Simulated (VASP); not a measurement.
# LuBi (zincblende type (invented)) (R3m) in VASP: a series of runs

Runs on LuBi (zincblende type (invented)). Level: PBEsol. Tasks: single point, relaxation of the atoms.

Everything below comes from runs of VASP 6.6.1. Logs are shortened: lines on timing, memory, paths and dates and some standing lists are left out, and cuts for length are marked.

## Step 1: The cell of the first run

It takes space group R3m (No. 160, trigonal). The conventional cell has a = 4.883 Å, b = 4.883 Å, c = 11.783 Å, α = 90.00°, β = 90.00°, γ = 120.00°. Lu (site symmetry 3m) has 4 Bi at 2.97 to 2.98 Å within 3.9 Å. Within 3.9 Å of Bi (site symmetry 3m) lie 4 Lu at 2.97 to 2.98 Å.

## Step 2: Single point, PBEsol (strain trig of -0.005, then relaxed in part)

Contents of INCAR:

```
PREC = Accurate
ENCUT = 520
EDIFF = 1E-6
ISMEAR = 0
SIGMA = 0.01
LREAL = F
LASPH = T
NELM = 60
ALGO = Normal
ISIF = 2
LWAVE = F
LCHARG = F
GGA = PS
NBANDS = 27
```

Contents of KPOINTS:

```
Automatic mesh
0
Gamma
  6 6 6
```

Contents of POSCAR:

```
LuBi
1.0
   -0.0343591040      3.4187308480      3.4187308480
    3.4187308480     -0.0343591040      3.4187308480
    3.4187308480      3.4187308480     -0.0343591040
Lu Bi
1 1
Direct
    0.0012319577      0.0012319577      0.0012319577
    0.7487680423      0.7487680423      0.7487680423
```

Potentials or basis: VASP PAW PBE potentials, release 64 (Lu, Bi_d).

The run is started by

```bash
> cat potpaw_PBE.64/Lu/POTCAR potpaw_PBE.64/Bi_d/POTCAR > POTCAR
> mpirun -np 1 vasp_std > vasp.out
```

OUTCAR:

```text
PREC = Accurate
   ENCUT = 520
   EDIFF = 1E-6
   ISMEAR = 0
   LREAL = F
   LASPH = T
   NELM = 60
   ISIF = 2
   GGA = PS

 ion  position               nearest neighbor table
   1  0.001  0.001  0.001-   2 2.97   2 2.98   2 2.98   2 2.98
   2  0.749  0.749  0.749-   1 2.97   1 2.98   1 2.98   1 2.98

  LATTYP: Found a trigonal (rhomboedric) cell.
 ALAT       =     4.8349376180
 COS(alpha) =     0.4899250057

  Lattice vectors:

 A1 = (  -0.0343591040,   3.4187308480,   3.4187308480)
 A2 = (   3.4187308480,  -0.0343591040,   3.4187308480)
 A3 = (   3.4187308480,   3.4187308480,  -0.0343591040)

Analysis of symmetry for initial positions (statically):
=====================================================================
 Subroutine PRICEL returns:
 Original cell was already a primitive cell.

 Routine SETGRP: Setting up the symmetry group for a
 trigonal (rhombohedral) supercell.

 Subroutine GETGRP returns: Found  6 space group operations
 (whereof  6 operations were pure point group operations)
 out of a pool of 12 trial point group operations.

The static configuration has the point symmetry C_3v.

Analysis of symmetry for dynamics (positions and initial velocities):
=====================================================================
 Subroutine PRICEL returns:
 Original cell was already a primitive cell.

 Routine SETGRP: Setting up the symmetry group for a
 trigonal (rhombohedral) supercell.

 Subroutine GETGRP returns: Found  6 space group operations
 (whereof  6 operations were pure point group operations)
 out of a pool of 12 trial point group operations.

The dynamic configuration has the point symmetry C_3v.

 Subroutine INISYM returns: Found  6 space group operations
 (whereof  6 operations are pure point group operations),
 and found     1 'primitive' translations

----------------------------------------------------------------------------------------

                                     Primitive cell

  volume of cell :      81.1190

  direct lattice vectors                    reciprocal lattice vectors
    -0.034359104  3.418730848  3.418730848    -0.144066547  0.145529152  0.145529152
     3.418730848 -0.034359104  3.418730848     0.145529152 -0.144066547  0.145529152
     3.418730848  3.418730848 -0.034359104     0.145529152  0.145529152 -0.144066547

  length of vectors
     4.834937618  4.834937618  4.834937618     0.251222289  0.251222289  0.251222289

  position of ions in fractional coordinates (direct lattice)
     0.001231958  0.001231958  0.001231958
[... 70 lines left out ...]
   ISTART =      0    job   : 0-new  1-cont  2-samecut
   ICHARG =      2    charge: 1-file 2-atom 10-const
   ISPIN  =      1    spin polarized calculation?
   LNONCOLLINEAR =      F non collinear calculations
   LSORBIT =      F    spin-orbit coupling
   LASPH  =      T    aspherical Exc in radial PAW
   ENCUT  =  520.0 eV  38.22 Ry    6.18 a.u.   8.99  8.99  8.99*2*pi/ulx,y,z
   NELM   =     60;   NELMIN=  2; NELMDL= -5     # of ELM steps
   EDIFF  = 0.1E-05   stopping-criterion for ELM
   LREAL  =      F    real-space projection
   EDIFFG = 0.1E-04   stopping-criterion for IOM
   NSW    =      0    number of steps for IOM
   IBRION =     -1    ionic relax: 0-MD 1-quasi-New 2-CG
   NFREE  =      0    steps in history (QN), initial steepest desc. (CG)
   ISIF   =      2    stress and relaxation
   ISYM   =      2    0-nonsym 1-usesym 2-fastsym
   POTIM  = 0.5000    time-step for ionic-motion
   TEBEG  =    0.0;   TEEND  =   0.0 temperature during run
   PSTRESS=    0.0 pullay stress
   NELECT =      40.0000    total number of electrons
   NUPDOWN=      -1.0000    fix difference up-down
   EMIN   =  10.00;   EMAX   =-10.00  energy-range for DOS
   EFERMI =   0.00;   METHOD = LEGACY
   ISMEAR =     0;   SIGMA  =   0.01  broadening in eV -4-tet -1-fermi 0-gaus
   EFERMI_NEDOS =   21; number of points for ismear=-14 and -15
   IALGO  =     38    algorithm
   IMIX   =      4    mixing-type and parameters
     AMIX     =   0.40;   BMIX     =  1.00
     AMIX_MAG =   1.60;   BMIX_MAG =  1.00
  volume/ion in A,a.u.               =      40.56       273.71
  Fermi-wavevector in a.u.,A,eV,Ry     =   1.293363  2.444102 22.759674  1.672789
  Thomas-Fermi vector in A             =   2.425014
   LORBIT       =      0    0 simple, 1 ext, 2 COOP (PROOUT), +10 PAW based schemes
   GGA     = PS    functional components
   LHFCALC =     F    Hartree Fock is set to
   AEXX    =    0.0000 exact exchange contribution
   IVDW    =     0    specifies the selected vdW correction
   LEPSILON=     F    determine dielectric tensor
   LRPA    =     F    only Hartree local field effects (RPA)
 non-spin polarized calculation
 Gauss-broadening in eV      SIGMA  =   0.01
  energy-cutoff  :      520.00
  volume of cell :       81.12
 maximum number of plane-waves:      2210
   NGX = 17   NGY = 17   NGZ = 17

 number of electron      40.0000002 magnetization

 Free energy of the ion-electron system (eV)
  ---------------------------------------------------
  ext. energy  EPLUGINS =         0.00000000
  ---------------------------------------------------
  free energy    TOTEN  =        -9.66115085 eV

  energy without entropy =       -9.66115085  energy(sigma->0) =       -9.66115085

 E-fermi :   1.7999     XC(G=0):  -8.8384

 val. band max:        1.6508724281   @ k =   0.5000   0.5000  -0.0000
 cond. band min:       3.0339751414   @ k =   0.5000   0.5000  -0.0000
 fundamental gap:      1.3831027134
 Fermi energy:         1.7999160995

 k-point     1 :       0.0000    0.0000    0.0000
  band No.  band energies     occupation
      1     -54.4553      2.00000
      2     -25.1155      2.00000
      3     -25.1143      2.00000
      4     -25.1143      2.00000
      5     -19.0366      2.00000
      6     -19.0366      2.00000
[... 709 lines left out ...]
     26       8.8544      0.00000
     27       9.3299      0.00000

 [... further k-points ...]
[... 5 lines left out ...]
  --------------------------------------------------------------------------------------
  -------------------------------------------------------------------------------------
  Total        0.0401211      0.0401211      0.0401211      0.0218283      0.0218283      0.0218283
  in kB        0.7924292      0.7924292      0.7924292      0.4311288      0.4311288      0.4311288
  external PRESSURE =       0.7924292 kB  Pullay stress =       0.0000000 kB

 VOLUME and BASIS-vectors are now :
 -----------------------------------------------------------------------------
  energy-cutoff  :      520.00
  volume of cell :       81.12
      direct lattice vectors                 reciprocal lattice vectors
    -0.034359104  3.418730848  3.418730848    -0.144066547  0.145529152  0.145529152
     3.418730848 -0.034359104  3.418730848     0.145529152 -0.144066547  0.145529152
     3.418730848  3.418730848 -0.034359104     0.145529152  0.145529152 -0.144066547

 POSITION                                       TOTAL-FORCE (eV/Angst)
 -----------------------------------------------------------------------------------
      0.00838      0.00838      0.00838        -0.000339     -0.000339     -0.000339
      5.09395      5.09395      5.09395         0.000339      0.000339      0.000339
 -----------------------------------------------------------------------------------
    total drift:                               -0.000764     -0.000764     -0.000765

  FREE ENERGIE OF THE ION-ELECTRON SYSTEM (eV)
  ---------------------------------------------------
  free  energy   TOTEN  =        -9.6611508502 eV

  energy  without entropy=       -9.6611508502  energy(sigma->0) =       -9.66115085
```

OSZICAR:

```text
N       E                     dE             d eps       ncg     rms          rms(c)
DAV:   1     0.304401542059E+03    0.30440E+03   -0.18358E+04  2272   0.434E+03
DAV:   2     0.244074702379E+02   -0.27999E+03   -0.27410E+03  1800   0.575E+02
DAV:   3    -0.828590781923E+01   -0.32693E+02   -0.32423E+02  1949   0.147E+02
DAV:   4    -0.100647706177E+02   -0.17789E+01   -0.17700E+01  2644   0.319E+01
DAV:   5    -0.101202648673E+02   -0.55494E-01   -0.55458E-01  2549   0.475E+00    0.521E+00
DAV:   6    -0.973095872738E+01    0.38931E+00   -0.70765E-01  2522   0.985E+00    0.256E+00
DAV:   7    -0.965916775445E+01    0.71791E-01   -0.31984E-01  2535   0.334E+00    0.565E-01
DAV:   8    -0.966052474614E+01   -0.13570E-02   -0.49648E-02  2439   0.251E+00    0.230E-01
DAV:   9    -0.966094362109E+01   -0.41887E-03   -0.28307E-03  2425   0.693E-01    0.108E-01
DAV:  10    -0.966114809902E+01   -0.20448E-03   -0.73344E-04  2630   0.274E-01    0.193E-02
DAV:  11    -0.966114802567E+01    0.73354E-07   -0.55350E-05  2150   0.583E-02    0.915E-03
DAV:  12    -0.966115184512E+01   -0.38195E-05   -0.32454E-05  2290   0.496E-02    0.473E-03
DAV:  13    -0.966115085025E+01    0.99487E-06   -0.56827E-06  1910   0.273E-02
   1 F= -.96611509E+01 E0= -.96611509E+01  d E =-.262934-100
```

stdout:

```text
POSCAR found type information on POSCAR LuBi
 POSCAR found :  2 types and       2 ions
 scaLAPACK will be used
 -----------------------------------------------------------------------------
|                                                                             |
|                                                                             |
|     You enforced a specific xc type in the INCAR file but a different       |
|     I HOPE YOU KNOW WHAT YOU ARE DOING!                                     |
|                                                                             |
 -----------------------------------------------------------------------------

 LDA part: xc-table for (Slater+PW92), standard interpolation
 POSCAR, INCAR and KPOINTS ok, starting setup
 FFT: planning ... GRIDC
 FFT: planning ... GRID_SOFT
 FFT: planning ... GRID
 WAVECAR not read
 entering main loop
```

It took 93 s on 1 thread of Intel Xeon Platinum 8375C at 2.90GHz (Ice Lake), shared host; peak memory 0.25 GiB.

What came out:

```
Free energy            : -9.6612 eV
Pressure               : 0.1 GPa
Band gap on the k mesh : 1.38 eV
```

Levels at points of the mesh, in eV from the valence-band top:
| k point | band 17 | band 18 | band 19 | band 20 | band 21 | band 22 | band 23 | band 24 |
| --- | --- | --- | --- | --- | --- | --- | --- | --- |
| (0.00, 0.00, 0.00) | -4.70 | -0.45 | -0.45 | -0.36 | 1.79 | 3.03 | 3.03 | 6.68 |
| (0.50, 0.00, 0.00) | -4.71 | -2.27 | -0.22 | -0.19 | 2.59 | 3.19 | 3.29 | 4.27 |
| (0.50, 0.50, 0.00) | -4.71 | -2.38 | -0.07 | 0.00 | 1.38 | 2.33 | 3.52 | 3.74 |
| (0.50, 0.50, 0.50) | -4.71 | -2.21 | -0.27 | -0.27 | 2.59 | 3.25 | 3.25 | 4.20 |

Caveat: the cell differs from its parent crystal (strain trig of -0.005, then relaxed in part); the PAW data sets were made with another functional, which shifts forces and pressure a little; spin-orbit coupling is left out, which moves the levels of the heavy elements. A k mesh can miss the band edges.

## Step 3: Relaxation of the atoms, PBEsol (strain trig of -0.005)

Contents of INCAR:

```
PREC = Accurate ; ENCUT = 520
EDIFF = 1E-6 ; ISMEAR = 0
SIGMA = 0.01 ; LREAL = False
LASPH = True ; NELM = 100
ALGO = Normal ; ISIF = 2
LWAVE = False ; LCHARG = False
GGA = PS ; IBRION = 2
NSW = 50 ; EDIFFG = -0.002
```

Contents of KPOINTS:

```
regular mesh
0
Gamma
  6 6 6
```

Contents of POSCAR:

```
LuBi
1.0
   -0.0343591040      3.4187308480      3.4187308480
    3.4187308480     -0.0343591040      3.4187308480
    3.4187308480      3.4187308480     -0.0343591040
Lu Bi
1 1
Direct
    0.0000000000      0.0000000000      0.0000000000
    0.7500000000      0.7500000000      0.7500000000
```

Potentials or basis: VASP PAW PBE potentials, release 64 (Lu, Bi_d).

The run is started by

```bash
> cat potpaw_PBE.64/Lu/POTCAR potpaw_PBE.64/Bi_d/POTCAR > POTCAR
> mpirun -np 1 vasp_std > vasp.out
```

Run time: 2.3 min. Hardware: 1 thread of Intel Xeon Platinum 8375C at 2.90GHz (Ice Lake), shared host; peak memory 0.25 GiB.

It converged, with:

```
Free energy               : -9.6612 eV
Energy gained by relaxing : 1.1 meV/atom
Ionic steps               : 3
Pressure after relaxing   : 0.0 GPa
Band gap on the k mesh    : 1.38 eV
```

Step by step:
```
step  energy change (eV)  largest force (eV/Å)  pressure (GPa)
   1              0.0000                0.1559            0.02
   2             -0.0017                0.0733           -0.02
   3             -0.0022                0.0019           -0.03
```

Final structure:
```xyz
2
Lattice="-0.0344 3.4187 3.4187 3.4187 -0.0344 3.4187 3.4187 3.4187 -0.0344" Properties=species:S:1:pos:R:3 pbc="T T T"
Lu    0.0085    0.0085    0.0085
Bi    5.0939    5.0939    5.0939
```

Levels at points of the mesh, in eV from the valence-band top:
| k point | band 16 | band 17 | band 18 | band 19 | band 20 | band 21 | band 22 | band 23 | band 24 |
| --- | --- | --- | --- | --- | --- | --- | --- | --- | --- |
| (0.00, 0.00, 0.00) | -4.71 | -4.70 | -0.45 | -0.45 | -0.36 | 1.79 | 3.03 | 3.03 | 6.75 |
| (0.50, 0.00, 0.00) | -4.71 | -4.71 | -2.27 | -0.21 | -0.19 | 2.59 | 3.19 | 3.29 | 4.27 |
| (0.50, 0.50, 0.00) | -4.72 | -4.71 | -2.38 | -0.07 | 0.00 | 1.38 | 2.33 | 3.52 | 3.75 |
| (0.50, 0.50, 0.50) | -4.71 | -4.71 | -2.21 | -0.27 | -0.27 | 2.59 | 3.25 | 3.25 | 4.20 |

Caveat: the cell differs from its parent crystal (strain trig of -0.005); the PAW data sets were made with another functional, which shifts forces and pressure a little; spin-orbit coupling is left out, which moves the levels of the heavy elements. A k mesh can miss the band edges.
